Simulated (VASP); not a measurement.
# KHg (I4/mmm) in VASP: notebook, part 2 of 2

VASP 6.6.1.

### Step 3. Single point, PBE

Input file INCAR:

```
ALGO = Normal
EDIFF = 1E-6
ENCUT = 500
GGA = PE
GGA_COMPAT = False
ISIF = 2
ISMEAR = 0
LASPH = True
LCHARG = False
LREAL = False
LWAVE = False
NBANDS = 18
NELM = 120
PREC = Accurate
SIGMA = 0.1
```

Input file KPOINTS:

```
k-points
0
Gamma
  6 6 6
```

Input file POSCAR:

```
KHg
1.0
   -2.5155435400      2.5155435400      3.0108698300
    2.5155435400     -2.5155435400      3.0108698300
    2.5155435400      2.5155435400     -3.0108698300
K Hg
1 1
Direct
    0.0000000000      0.0000000000      0.0000000000
    0.5000000000      0.5000000000      0.0000000000
```

Potentials or basis: VASP PAW PBE potentials, release 64 (K_sv, Hg).

Started as:

```sh
$ cat potpaw_PBE.64/K_sv/POTCAR potpaw_PBE.64/Hg/POTCAR > POTCAR
$ mpirun -np 1 vasp_std > vasp.out
```

OUTCAR:

```text
EDIFF = 1E-6
   ENCUT = 500
   GGA = PE
   ISIF = 2
   ISMEAR = 0
   LASPH = True
   LREAL = False
   NELM = 120
   PREC = Accurate

 ion  position               nearest neighbor table
   1  0.000  0.000  0.000-   2 3.01   2 3.01   2 3.56   2 3.56   2 3.56   2 3.56
   2  0.500  0.500  0.000-   1 3.01   1 3.01   1 3.56   1 3.56   1 3.56   1 3.56

  LATTYP: Found a body centered tetragonal cell.
 ALAT       =     5.0310870800
 C/A-ratio  =     1.1969062678

  Lattice vectors:

 A1 = (  -2.5155435400,   2.5155435400,   3.0108698300)
 A2 = (   2.5155435400,  -2.5155435400,   3.0108698300)
 A3 = (   2.5155435400,   2.5155435400,  -3.0108698300)

Analysis of symmetry for initial positions (statically):
=====================================================================
 Subroutine PRICEL returns:
 Original cell was already a primitive cell.

 Routine SETGRP: Setting up the symmetry group for a
 body centered tetragonal supercell.

 Subroutine GETGRP returns: Found 16 space group operations
 (whereof 16 operations were pure point group operations)
 out of a pool of 16 trial point group operations.

The static configuration has the point symmetry D_4h.

Analysis of symmetry for dynamics (positions and initial velocities):
=====================================================================
 Subroutine PRICEL returns:
 Original cell was already a primitive cell.

 Routine SETGRP: Setting up the symmetry group for a
 body centered tetragonal supercell.

 Subroutine GETGRP returns: Found 16 space group operations
 (whereof 16 operations were pure point group operations)
 out of a pool of 16 trial point group operations.

The dynamic configuration has the point symmetry D_4h.

 Subroutine INISYM returns: Found 16 space group operations
 (whereof 16 operations are pure point group operations),
 and found     1 'primitive' translations

----------------------------------------------------------------------------------------

                                     Primitive cell

  volume of cell :      76.2106

  direct lattice vectors                    reciprocal lattice vectors
    -2.515543540  2.515543540  3.010869830     0.000000000  0.198764200  0.166064967
     2.515543540 -2.515543540  3.010869830     0.198764200  0.000000000  0.166064967
     2.515543540  2.515543540 -3.010869830     0.198764200  0.198764200  0.000000000

  length of vectors
     4.660606799  4.660606799  4.660606799     0.259007299  0.259007299  0.281095028

  position of ions in fractional coordinates (direct lattice)
     0.000000000  0.000000000  0.000000000
     0.500000000  0.500000000  0.000000000

  ion indices of the primitive-cell ions
   primitive index   ion index
                 1           1
                 2           2

----------------------------------------------------------------------------------------

 KPOINTS: k-points

Automatic generation of k-mesh.
 Grid dimensions read from file:
 generate k-points for:    6    6    6

 Generating k-lattice:

  Cartesian coordinates                     Fractional coordinates (reciprocal lattice)
     0.000000000  0.033127367  0.027677495     0.166666667  0.000000000  0.000000000
     0.033127367  0.000000000  0.027677495     0.000000000  0.166666667  0.000000000
     0.033127367  0.033127367  0.000000000     0.000000000  0.000000000  0.166666667

  Length of vectors
     0.043167883  0.043167883  0.046849171

  Shift w.r.t. Gamma in fractional coordinates (k-lattice)
     0.000000000  0.000000000  0.000000000

 Subroutine IBZKPT returns following result:
 ===========================================

 Found     30 irreducible k-points:

 Following reciprocal coordinates:
            Coordinates               Weight
  0.000000  0.000000  0.000000      1.000000
  0.166667 -0.000000  0.000000      8.000000
  0.333333 -0.000000  0.000000      8.000000
  0.500000  0.000000  0.000000      4.000000
  0.166667  0.166667 -0.000000      8.000000
  0.333333  0.166667  0.000000     16.000000
[... 16 lines left out ...]
 -0.333333 -0.333333  0.166667      8.000000
 -0.166667 -0.333333  0.166667      8.000000
 [... further k-points ...]
   k-points           NKPTS =     30   k-points in BZ     NKDIM =     30   number of bands    NBANDS=     18
   number of dos      NEDOS =    301   number of ions     NIONS =      2
   total plane-waves  NPLWV =  46656
   dimension x,y,z NGX =    36 NGY =   36 NGZ =   36
   dimension x,y,z NGXF=    72 NGYF=   72 NGZF=   72
   ions per type =               1   1
   NGX,Y,Z   is equivalent  to a cutoff of  12.84, 12.84, 12.84 a.u.
   NGXF,Y,Z  is equivalent  to a cutoff of  25.68, 25.68, 25.68 a.u.
 SYSTEM =  unknown system
   PREC   = accura    normal or accurate (medium, high low for compatibility)
   ISTART =      0    job   : 0-new  1-cont  2-samecut
   ICHARG =      2    charge: 1-file 2-atom 10-const
   ISPIN  =      1    spin polarized calculation?
   LNONCOLLINEAR =      F non collinear calculations
   LSORBIT =      F    spin-orbit coupling
   LASPH  =      T    aspherical Exc in radial PAW
   ENCUT  =  500.0 eV  36.75 Ry    6.06 a.u.   8.50  8.50  8.50*2*pi/ulx,y,z
   NELM   =    120;   NELMIN=  2; NELMDL= -5     # of ELM steps
   EDIFF  = 0.1E-05   stopping-criterion for ELM
   LREAL  =      F    real-space projection
   EDIFFG = 0.1E-04   stopping-criterion for IOM
   NSW    =      0    number of steps for IOM
   IBRION =     -1    ionic relax: 0-MD 1-quasi-New 2-CG
   NFREE  =      0    steps in history (QN), initial steepest desc. (CG)
   ISIF   =      2    stress and relaxation
   ISYM   =      2    0-nonsym 1-usesym 2-fastsym
   POTIM  = 0.5000    time-step for ionic-motion
   TEBEG  =    0.0;   TEEND  =   0.0 temperature during run
   PSTRESS=    0.0 pullay stress
   NELECT =      21.0000    total number of electrons
   NUPDOWN=      -1.0000    fix difference up-down
   EMIN   =  10.00;   EMAX   =-10.00  energy-range for DOS
   EFERMI =   0.00;   METHOD = LEGACY
   ISMEAR =     0;   SIGMA  =   0.10  broadening in eV -4-tet -1-fermi 0-gaus
   EFERMI_NEDOS =   21; number of points for ismear=-14 and -15
   IALGO  =     38    algorithm
   IMIX   =      4    mixing-type and parameters
     AMIX     =   0.40;   BMIX     =  1.00
     AMIX_MAG =   1.60;   BMIX_MAG =  1.00
  volume/ion in A,a.u.               =      38.11       257.15
  Fermi-wavevector in a.u.,A,eV,Ry     =   1.065310  2.013144 15.441056  1.134886
  Thomas-Fermi vector in A             =   2.200857
   LORBIT       =      0    0 simple, 1 ext, 2 COOP (PROOUT), +10 PAW based schemes
   GGA     = PE    functional components
   LHFCALC =     F    Hartree Fock is set to
   AEXX    =    0.0000 exact exchange contribution
   IVDW    =     0    specifies the selected vdW correction
   LEPSILON=     F    determine dielectric tensor
   LRPA    =     F    only Hartree local field effects (RPA)
 non-spin polarized calculation
 Gauss-broadening in eV      SIGMA  =   0.10
  energy-cutoff  :      500.00
  volume of cell :       76.21
 maximum number of plane-waves:      1950
 NGX is ok and might be reduce to    36
   NGX = 17   NGY = 17   NGZ = 17

 number of electron      20.9999997 magnetization

 Free energy of the ion-electron system (eV)
  ---------------------------------------------------
  ext. energy  EPLUGINS =         0.00000000
  ---------------------------------------------------
  free energy    TOTEN  =        -1.21351329 eV

  energy without entropy =       -1.20258813  energy(sigma->0) =       -1.20805071

 E-fermi :   1.0704     XC(G=0):  -7.8514

 val. band max:        1.0420683734   @ k =   0.1667   0.1667   0.1667
 cond. band min:       1.0949076401   @ k =   0.3333  -0.0000   0.0000
 fundamental gap:      0.0528392668
 Fermi energy:         1.0704264662

 k-point     1 :       0.0000    0.0000    0.0000
  band No.  band energies     occupation
      1     -30.2206      2.00000
      2     -13.8195      2.00000
      3     -13.6830      2.00000
      4     -13.6830      2.00000
      5      -6.4713      2.00000
      6      -6.3957      2.00000
[... 10 lines left out ...]
     17       6.2111      0.00000
     18       6.5131      0.00000
[... 463 lines left out ...]
 k-point    24 :      -0.1667   -0.3333    0.1667
  band No.  band energies     occupation
      1     -30.2158      2.00000
      2     -13.9257      2.00000
      3     -13.7125      2.00000
      4     -13.7081      2.00000
      5      -6.3178      2.00000
      6      -6.3143      2.00000
[... 10 lines left out ...]
     17       8.3420      0.00000
     18       8.4497      0.00000

 [... further k-points ...]

------------------------ aborting loop because EDIFF is reached ----------------------------------------

  FORCE on cell =-STRESS in cart. coord.  units (eV):
  Direction    XX          YY          ZZ          XY          YZ          ZX
  --------------------------------------------------------------------------------------
  -------------------------------------------------------------------------------------
  Total        0.1636300      0.1636300      4.0238855      0.0000000      0.0000000      0.0000000
  in kB        3.4399953      3.4399953     84.5941930      0.0000000      0.0000000      0.0000000
  external PRESSURE =      30.4913945 kB  Pullay stress =       0.0000000 kB

 VOLUME and BASIS-vectors are now :
 -----------------------------------------------------------------------------
  energy-cutoff  :      500.00
  volume of cell :       76.21
      direct lattice vectors                 reciprocal lattice vectors
    -2.515543540  2.515543540  3.010869830     0.000000000  0.198764200  0.166064967
     2.515543540 -2.515543540  3.010869830     0.198764200  0.000000000  0.166064967
     2.515543540  2.515543540 -3.010869830     0.198764200  0.198764200  0.000000000

 POSITION                                       TOTAL-FORCE (eV/Angst)
 -----------------------------------------------------------------------------------
      0.00000      0.00000      0.00000        -0.000000     -0.000000      0.000000
      0.00000      0.00000      3.01087         0.000000      0.000000     -0.000000
 -----------------------------------------------------------------------------------
    total drift:                                0.000000     -0.000000      0.000000

  FREE ENERGIE OF THE ION-ELECTRON SYSTEM (eV)
  ---------------------------------------------------
  free  energy   TOTEN  =        -1.2135132904 eV

  energy  without entropy=       -1.2025881275  energy(sigma->0) =       -1.20805071
```

Wall time 27 s (1 thread of Intel Xeon 8481C, shared host); peak memory 0.22 GiB.

Results:

- Free energy: -1.2135 eV
- Pressure: 3.0 GPa
- Band gap on the k mesh: zero (an odd number of electrons rules out a gap without spin polarisation)

Caveat: the stress differs along the axes, from 0 to 8 GPa; spin-orbit coupling is left out, which moves the levels of the heavy elements.

The gap in the log of VASP goes by the Fermi energy; the results here count the filled bands.